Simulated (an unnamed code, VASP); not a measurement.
# TePtS in two plane-wave programs, part 2 of 3

Aim: how closely do two programs agree when they are given the same cell, functional and k mesh? The cell is taken from a series of runs on this material, whose earlier steps may have relaxed, scaled, displaced or heated it; both programs get it as it stands.

VASP 6.6.1 and the unnamed code.

So far: The starting structure; VASP: zone-centre phonons, PBE, pair 1.

### 3. The unnamed code: zone-centre phonons, PBE, pair 1

Level of this step: the unnamed code beside VASP: Kohn-Sham DFT, plane waves, PBE (unnamed code).

The unnamed code runs on its PAW soft_1 files.

The same cell, functional and mesh now go to the unnamed code, which takes its cutoff from its data sets.

Contents of input.yaml:

```yaml
crystal:
  lattice:
    - [4.0012332127, 0.0, 0.0]
    - [-2.0006166064, 3.300161532, 0.0]
    - [0.0, 0.0, 30.0]
  atoms:
    - { symbol: Pt, position: [0.001700045, 0.00340009, 0.3346802975] }
    - { symbol: S, position: [0.336470993, 0.6729419861, 0.3729673668] }
    - { symbol: Te, position: [0.6618289619, 0.3236579237, 0.2890190025] }
  periodic: [true, true, false]
kpoints:
  mp_grid: { grid: [9, 9, 1] }
hamiltonian:
  xc: pbe
  pseudopotentials: { kind: paw, paw: { folder: soft_1 } }
scf:
  occupations: { method: fixed }
output:
  eigenvalues: true
phonons:
  method: dfpt
```

Command:

```console
$ dft run input.yaml --threads 4 --pin off --max-ram 16384MiB --backend cpu --events-out ev --progress --plain --runs-dir out
```

Numbers of over 12 decimals in the logs are rounded to 6 here.

Log:

```text
zone centre: on kpoints.mp_grid the ground state, and the responses unless they are solved on pairs of k-points, stand on 25 of the mesh's 81 k-points, reduced under 2 symmetry operations, with k and −k counted as one. Each operation leaves every solved displacement unchanged or reverses it
Engine: dft, aarch64-unknown-linux-gnu
Pseudopotentials: kind: paw
Pseudopotential: Pt, paw, valence charge 18, recommended cutoff 420 eV (normal), soft_1/Pt.paw
Pseudopotential: S, paw, valence charge 6, recommended cutoff 420 eV (normal), soft_1/S.paw
Pseudopotential: Te, paw, valence charge 16, recommended cutoff 420 eV (normal), soft_1/Te.paw
Functional definition: PBE
  parameter kappa = 0.804
  parameter beta = 0.066725
  exchange = pbe_x(kappa = kappa, mu = beta*pi^2/3)
  correlation = pbe_c(beta = beta)
Crystal: 3 atoms, lattice volume = 396.141 Å³
Basis set: ecut = 420 eV, 7813 PW (Γ), exchange–correlation on 54×54×432 points (8 copies of the dense FFT grid, shifted against one another)
Bands: 24, of which v1, the nominal top of the filled ones, is band 20 counted from 1 (19 counted from 0)
Symmetry: 2 space group operations
k-points: 25 of 81 (time reversal used)
Non-local potential: Pt, projectors of the file, l = 0: 3, l = 1: 2, l = 2: 2, l = 3: 1
Non-local potential: S, projectors of the file, l = 0: 2, l = 1: 2, l = 2: 1
Non-local potential: Te, projectors of the file, l = 0: 2, l = 1: 2, l = 2: 2, l = 3: 1
PAW form: soft (Blöchl's): semilocal exchange-correlation on the pseudo side does not see the compensation charge
PAW one-centre angular grid: Pt, 590 points (default); XC on 64 Gauss nodes
PAW one-centre angular grid: S, 110 points (default); XC on 64 Gauss nodes
PAW one-centre angular grid: Te, 590 points (default); XC on 64 Gauss nodes
Initial density: superposition of atomic densities (neutral atoms: chi_scale 0, normalization atom)
Initial wavefunctions: pseudopotential atomic-orbital guess
Functional: x = pbe(κ = 0.804, μ = 0.219515), c = pbe(β = 0.066725)
SCF iter   1: F=—  HF=-20408.593475 eV  |F-HF|=—  |Δ(HF+E_count)|=         —  Δρ=3.12e-2  dr2=5.86e0  ethr=3.10e-3  ⟨swp⟩=7.7  Hψ=3198  notcnv=0  defer=50
preconditioner: auto → Resta (q_TF=auto, 1.862 Å⁻¹)  ε∞=2.1  [insulator: Δε(μ)=1.507 eV  Ē_g=8.201 eV  n_scr=28 (ndim 8)  ℏωp=8.8 eV  f_vac=0.783  ε∞_Penn≈2.1  vacuum switching on, ρ_ref=4.9e-3 e/Å³]
SCF iter   2: F=—  HF=-20408.632122 eV  |F-HF|=—  |Δ(HF+E_count)|=   3.86e-2  Δρ=2.52e-2  dr2=1.00e1  ethr=3.10e-3  ⟨swp⟩=5.3  Hψ=1904  notcnv=0  defer=49
SCF iter   3: F=—  HF=-20407.701866 eV  |F-HF|=—  |Δ(HF+E_count)|=   9.30e-1  Δρ=9.23e-3  dr2=1.18e0  ethr=3.10e-3  ⟨swp⟩=4.8  Hψ=1523  notcnv=0  defer=50
SCF iter   4: F=—  HF=-20407.599248 eV  |F-HF|=—  |Δ(HF+E_count)|=   1.03e-1  Δρ=7.03e-3  dr2=1.14e-1  ethr=2.95e-3  ⟨swp⟩=2.8  Hψ=895  notcnv=0  defer=46
SCF iter   5: F=—  HF=-20407.606603 eV  |F-HF|=—  |Δ(HF+E_count)|=   7.35e-3  Δρ=2.13e-3  dr2=2.09e-1  ethr=2.86e-4  ⟨swp⟩=4.6  Hψ=1287  notcnv=0  defer=50
SCF iter   6: F=—  HF=-20407.588697 eV  |F-HF|=—  |Δ(HF+E_count)|=   1.79e-2  Δρ=3.86e-4  dr2=3.05e-3  ethr=2.86e-4  ⟨swp⟩=3.3  Hψ=763  notcnv=0  defer=50
SCF iter   7: F=—  HF=-20407.589612 eV  |F-HF|=—  |Δ(HF+E_count)|=   9.15e-4  Δρ=2.43e-4  dr2=3.22e-4  ethr=7.63e-6  ⟨swp⟩=3.7  Hψ=1482  notcnv=0  defer=50
SCF iter   8: F=—  HF=-20407.589714 eV  |F-HF|=—  |Δ(HF+E_count)|=   1.03e-4  Δρ=2.63e-4  dr2=1.62e-3  ethr=8.06e-7  ⟨swp⟩=3.2  Hψ=1322  notcnv=0  defer=50  recentre
SCF iter   9: F=—  HF=-20407.589558 eV  |F-HF|=—  |Δ(HF+E_count)|=   1.56e-4  Δρ=4.79e-5  dr2=4.93e-5  ethr=8.06e-7  ⟨swp⟩=2.5  Hψ=854  notcnv=0  defer=50
SCF iter  10: F=—  HF=-20407.589545 eV  |F-HF|=—  |Δ(HF+E_count)|=   1.37e-5  Δρ=1.14e-5  dr2=2.29e-6  ethr=1.23e-7  ⟨swp⟩=2.4  Hψ=932  notcnv=0  defer=50
SCF iter  11: F=—  HF=-20407.589652 eV  |F-HF|=—  |Δ(HF+E_count)|=   1.07e-4  Δρ=1.86e-6  dr2=2.03e-8  ethr=5.72e-9  ⟨swp⟩=3.4  Hψ=1187  notcnv=0  defer=50
SCF iter  12: F=—  HF=-20407.589652 eV  |F-HF|=—  |Δ(HF+E_count)|=   7.43e-9  Δρ=1.27e-6  dr2=1.19e-8  ethr=5.07e-11  ⟨swp⟩=3.6  Hψ=1426  notcnv=0  defer=50
SCF iter  13: F=—  HF=-20407.589652 eV  |F-HF|=—  |Δ(HF+E_count)|=   1.16e-9  Δρ=4.99e-7  dr2=1.76e-9  ethr=2.97e-11  ⟨swp⟩=3.0  Hψ=1040  notcnv=0  defer=50
SCF iter  14: F=—  HF=-20407.589652 eV  |F-HF|=—  |Δ(HF+E_count)|=  4.73e-11  Δρ=1.63e-7  dr2=3.94e-10  ethr=4.40e-12  ⟨swp⟩=3.2  Hψ=1227  notcnv=0  defer=50
SCF iter  15: F=-20407.589652 eV  HF=-20407.589652 eV  |F-HF|=2.18e-11  |Δ(HF+E_count)|=  7.28e-12  Δρ=3.11e-8  dr2=8.25e-12  ethr=1.00e-12  ⟨swp⟩=24.7  Hψ=6626  notcnv=0
SCF 1 converged in 15 iterations: F = -20407.589652 eV  dr2 = 8.25e-12
  greatest PAW one-centre occupation: 1.000 electrons in one spin orbital (limit 2), on the Pt atom at site 0 (counted from 0), in its partial waves of l = 0
DFPT response loops at Γ: preconditioner auto → none (the input reference at scf.mixing.eps_inf says where Resta's filter doesn't serve); β = 0.50; Broyden in place of MSR1
SCF converged after 15 iterations
Free energy (F): -20407.589652 eV
Harris-Foulkes:  -20407.589652 eV  (|F-HF|=2.18e-11)
Internal energy: -20407.589652 eV  (E = F + TS)
E sigma→0 (E₀):  -20407.589652 eV
Fermi energy:    -5.457043 eV
--- Per-component energies (eV) ---
  E_band       = -1204.528412
  E_kinetic    = 870.531147
  E_local      = -73092.856812  (includes V_loc(G=0)·N_el)
  E_nonlocal   = 303.114830
  E_hartree    = 35945.527839
  E_xc         = -441.926829
  E_vxc        = -453.598279  (∫ρ·V_xc dr)
  E_paw        = -14763.216009  (= ΣΔE_a)
  E_vpaw       = -722.776094  (= ΣTr[D̂ρ^β])
  E_aug_tail   = 0.001188  (compensation charges beyond the density's cutoff)
  E_ewald      = 30771.234995
  E_smearing   = -0.000000  (= −TS)
  E_closure    = 0.000000  (closes the sum)
  Σ components = -20407.589652   (vs F -20407.589652, Δ=0.00e0)
--- Band table (eV; the first three rows and the last of 25) ---
  k-point 0: bands = [... 16 lower, -7.0122, -5.9968, -5.9364, -5.6216, -2.9227, -2.9065, -1.6735, -0.6293]
  k-point 1: bands = [... 16 lower, -7.2495, -6.0717, -5.9775, -5.5932, -3.6099, -3.1281, -1.3553, -0.3634]
  k-point 2: bands = [... 16 lower, -7.7090, -6.3320, -6.2698, -5.4570, -4.4819, -3.3617, -0.7120, -0.6578]
  k-point 24: bands = [... 16 lower, -8.1793, -7.1655, -7.0069, -5.9791, -4.3016, -3.8511, -0.2290, 0.4616]
--- Phonons (Γ-DFPT): 9 representative perturbations + reference, on 25 of 81 k-points (Σ response iterations 41) ---
  k mesh reduced under 2 symmetry operations, with k and −k counted as one. Each operation leaves every solved displacement unchanged or reverses it
  ASR residual: 4.953e-5 → 0.000e0 eV/Å²; symmetrization residual: 2.358e-5 eV/Å²
  ASR residual per site (eV/Å²): 2.07e-5 4.95e-5 3.64e-5
  Γ frequencies (cm⁻¹): 0.00 0.00 0.00 162.48 164.97 176.20 207.30 234.92 274.10
  non-analytic LO–TO correction: not included (Born effective charges unavailable; polar crystals: no LO–TO splitting at Γ)
```

Elapsed: 86 s, on 4 threads of Arm Neoverse V1, shared host; peak memory 1.3 GiB.

Reading the cycles: dr2 is the Hartree energy of the density residual (eV), the measure of convergence; HF is the Harris–Foulkes estimate of the energy, which meets the free energy F at convergence.

### 4. Comparison

Known differences besides the potentials themselves: fixed occupations in the unnamed code, narrow Gaussian smearing in VASP; the unnamed code cuts the interaction across the vacuum, VASP repeats the sheet without a dipole correction; the data sets hold 40 valence electrons in the unnamed code (on its PAW soft_1 files) and 22 in VASP; the cutoff is 420 eV in the unnamed code and 500 eV in VASP. Total energies have different zeros and are not compared.

The two programs side by side:

| quantity | unnamed code | VASP | difference |
| --- | --- | --- | --- |
| optical mode 1 (cm⁻¹) | 162.5 | 162.0 | +0.28 % |
| optical mode 2 (cm⁻¹) | 165.0 | 164.5 | +0.27 % |
| optical mode 3 (cm⁻¹) | 176.2 | 176.3 | -0.05 % |
| optical mode 4 (cm⁻¹) | 207.3 | 206.2 | +0.51 % |
| optical mode 5 (cm⁻¹) | 234.9 | 233.9 | +0.45 % |
| optical mode 6 (cm⁻¹) | 274.1 | 273.8 | +0.12 % |

Modes are paired by rising frequency, not by their patterns, so a pair may set unlike modes beside each other; they are those without the splitting of longitudinal modes. Where the cell holds vacuum, a pressure given here is an average over it and none of the material.

### 5. VASP: zone-centre phonons, PBE, pair 2

Second derivatives magnify differences that forces hide, and they need a tight electronic threshold.

Contents of INCAR:

```
SYSTEM = TePtS
PREC = Accurate
ENCUT = 500
EDIFF = 1E-08
NELM = 120
ISMEAR = 0
SIGMA = 0.01
LREAL = .FALSE.
ALGO = Normal
GGA = PE
NBANDS = 17
LASPH = .TRUE.
LORBIT = 11
LWAVE = .FALSE.
LCHARG = .FALSE.
ISIF = 2
IBRION = 8
GGA_COMPAT = .FALSE.
EFERMI = MIDGAP
NELMDL = -8
KPAR = 2
```

Contents of POSCAR:

```
TePtS
1.0
    3.8106982977      0.0000000000      0.0000000000
   -1.9053491489      3.4651696085      0.0000000000
    0.0000000000      0.0000000000     30.0000000000
Pt S Te
1 1 1
Direct
    0.9981492631      0.9962985263      0.3346823509
    0.3307969815      0.6615939631      0.3729673689
    0.6710537552      0.3421075106      0.2890169469
```

Contents of KPOINTS:

```
Automatic mesh
0
Gamma
9 9 1
0 0 0
```

The projector-augmented-wave data sets are Pt, S and Te (PBE family, release 64).

Command:

```console
$ mpirun -np 2 vasp_std
```

Log:

```text
[... set-up lines as in an earlier step ...]
 entering main loop
       N       E                     dE             d eps       ncg     rms          rms(c)
DAV:   1     0.167935049566E+03    0.16794E+03   -0.63879E+03   850   0.857E+02
DAV:   2     0.632810803516E+01   -0.16161E+03   -0.15248E+03  1404   0.152E+02
DAV:   3    -0.147405740621E+02   -0.21069E+02   -0.20728E+02  1077   0.687E+01
DAV:   4    -0.151737346347E+02   -0.43316E+00   -0.43206E+00  1132   0.118E+01
[...]
DAV:  30    -0.141395029868E+02   -0.19242E-07    0.22416E-10   945   0.356E-05    0.452E-05
DAV:  31    -0.141395030064E+02   -0.19578E-07    0.19454E-10   765   0.273E-05    0.830E-06
DAV:  32    -0.141395030130E+02   -0.66054E-08    0.27993E-10   862   0.145E-05
   1 F= -.14139503E+02 E0= -.14139503E+02  d E =0.000000E+00
 Linear response reoptimize wavefunctions to high precision
DAV:   1    -0.141395030164E+02   -0.33701E-08    0.28096E-10   805   0.108E-05
DAV:   2    -0.141395030163E+02    0.30013E-10    0.29078E-10  1043   0.254E-06
 Linear response DOF=           9
 Linear response progress:
[...]
RMM:  12    -0.413197863867E-01   -0.20593E-07   -0.89709E-09  1596   0.337E-05    0.727E-06
RMM:  13    -0.413198032625E-01   -0.16876E-07    0.85653E-09  1553   0.325E-05    0.458E-06
RMM:  14    -0.413198067921E-01   -0.35296E-08   -0.33985E-09  1592   0.230E-05    0.268E-06
 first order change of Fermi-energy   0.15478E+00
 force on displaced ion       3 direction 2 :   0.000  -7.960   0.196
 Linear response progress:
  Degree of freedom:   9/  9
       N       E                     dE             d eps       ncg     rms          rms(c)
RMM:   1    -0.766673248263E-01   -0.76667E-01    0.25059E-02  1994   0.103E+00
RMM:   2    -0.757785975197E-01    0.88873E-03   -0.13789E-03  1392   0.210E-01    0.139E-01
RMM:   3    -0.755674326975E-01    0.21116E-03   -0.13460E-04  1464   0.611E-02    0.957E-02
RMM:   4    -0.754162433310E-01    0.15119E-03   -0.12035E-04  1544   0.552E-02    0.221E-02
[...]
RMM:  18    -0.754616411500E-01   -0.28384E-07   -0.44842E-08  1645   0.449E-05    0.505E-06
RMM:  19    -0.754616532353E-01   -0.12085E-07   -0.55739E-08  1576   0.334E-05    0.338E-06
RMM:  20    -0.754616608743E-01   -0.76390E-08   -0.16118E-08  1549   0.276E-05    0.120E-06
 first order change of Fermi-energy   0.65577E+00
 force on displaced ion       3 direction 3 :  -0.000   0.196  -9.285
 Linear response finished
```

From OUTCAR (step 5):

```text
  Total       -0.7549853     -2.5907405     -0.0891939      0.0000000      0.0052768     -0.0000000
  in kB       -3.0535059    -10.4781394     -0.3607411      0.0000000      0.0213418     -0.0000000
  external PRESSURE =      -4.6307955 kB  Pullay stress =       0.0000000 kB

 POSITION                                       TOTAL-FORCE (eV/Angst)
 -----------------------------------------------------------------------------------
      1.90535      3.45234     10.04047        -0.000000      0.000001      0.002647
     -0.00000      2.29254     11.18902        -0.000000      0.002137     -0.026810
      1.90535      1.18546      8.67051         0.000000     -0.002138      0.024162
 -----------------------------------------------------------------------------------
    total drift:                               -0.000001     -0.000258     -0.000101

[... 1 part as in an earlier step ...]

[... 1 further part left out ...]
```

### 6. The unnamed code: zone-centre phonons, PBE, pair 2

The same cell, functional and mesh now go to the unnamed code, which takes its cutoff from its data sets.

The cell is taken from a series of runs on this material, whose earlier steps may have relaxed, scaled, displaced or heated it; both programs get it as it stands.

input.yaml, the sections that differ from step 3:

```yaml
crystal:
  lattice:
    - [3.8106982977, 0.0, 0.0]
    - [-1.9053491489, 3.4651696085, 0.0]
    - [0.0, 0.0, 30.0]
  atoms:
    - { symbol: Pt, position: [-0.0018507369, -0.0037014737, 0.3346823509] }
    - { symbol: S, position: [0.3307969815, 0.6615939631, 0.3729673689] }
    - { symbol: Te, position: [0.6710537553, 0.3421075106, 0.2890169469] }
  periodic: [true, true, false]
# kpoints, hamiltonian, scf, output, phonons: as in step 3
```

Command:

```console
$ dft run input.yaml --threads 4 --pin off --max-ram 16384MiB --backend cpu --events-out ev --progress --plain --runs-dir out
```

Log:

```text
[...]
Crystal: 3 atoms, lattice volume = 396.141 Å³
Basis set: ecut = 420 eV, 7789 PW (Γ), exchange–correlation on 54×54×432 points (8 copies of the dense FFT grid, shifted against one another)
Bands: 24, of which v1, the nominal top of the filled ones, is band 20 counted from 1 (19 counted from 0)
Symmetry: 2 space group operations
k-points: 25 of 81 (time reversal used)
[...]
k-point 2: bands = [... 16 lower, -7.8448, -6.4234, -6.0271, -5.6274, -4.5252, -3.1847, -0.7793, -0.4448]
  k-point 24: bands = [... 16 lower, -7.9593, -7.3325, -7.1104, -5.8443, -4.3688, -3.6275, -0.6293, 0.4768]
[...]
ASR residual: 8.534e-5 → 0.000e0 eV/Å²; symmetrization residual: 1.713e-5 eV/Å²
  ASR residual per site (eV/Å²): 8.53e-5 2.56e-5 8.41e-5
  Γ frequencies (cm⁻¹): 0.00 0.00 0.00 162.66 165.15 175.84 208.16 234.61 273.99
[...]
[key lines of the parts left out:]
SCF converged after 15 iterations
Free energy (F): -20407.589738 eV
Fermi energy:    -5.451714 eV
```

The job ended after 85 s (4 threads of Arm Neoverse V1, shared host; peak memory 1.3 GiB).

### 7. Side by side

What differs besides the data sets and the points named for the pairs above, as far as they apply: the data sets hold 40 valence electrons in the unnamed code (on its PAW soft_1 files) and 22 in VASP. Total energies have different zeros and are not compared.

The two programs side by side:

| quantity | unnamed code | VASP | difference |
| --- | --- | --- | --- |
| optical mode 1 (cm⁻¹) | 162.7 | 162.2 | +0.31 % |
| optical mode 2 (cm⁻¹) | 165.2 | 164.7 | +0.28 % |
| optical mode 3 (cm⁻¹) | 175.8 | 175.9 | -0.06 % |
| optical mode 4 (cm⁻¹) | 208.2 | 207.1 | +0.51 % |
| optical mode 5 (cm⁻¹) | 234.6 | 233.6 | +0.43 % |
| optical mode 6 (cm⁻¹) | 274.0 | 273.7 | +0.11 % |

Modes are paired by rising frequency, not by their patterns, so a pair may set unlike modes beside each other; they are those without the splitting of longitudinal modes. Where the cell holds vacuum, a pressure given here is an average over it and none of the material.

(Continued in part 3 of 3.)

[Lines on the potential files, build, host, timing and source positions are cut from VASP's logs without a mark.]

[Logs are printed without paths, hosts, clocks, repeated set-up lines and the standing remarks that a program may print on its own settings, such as how far it seeks lower states.]

[Hosts, paths, dates, database ids (printed as entryN), source tags and the programs' standing remarks are cut or masked in the printed files.]

[VASP runs that did not converge can be left out without a line of their own.]
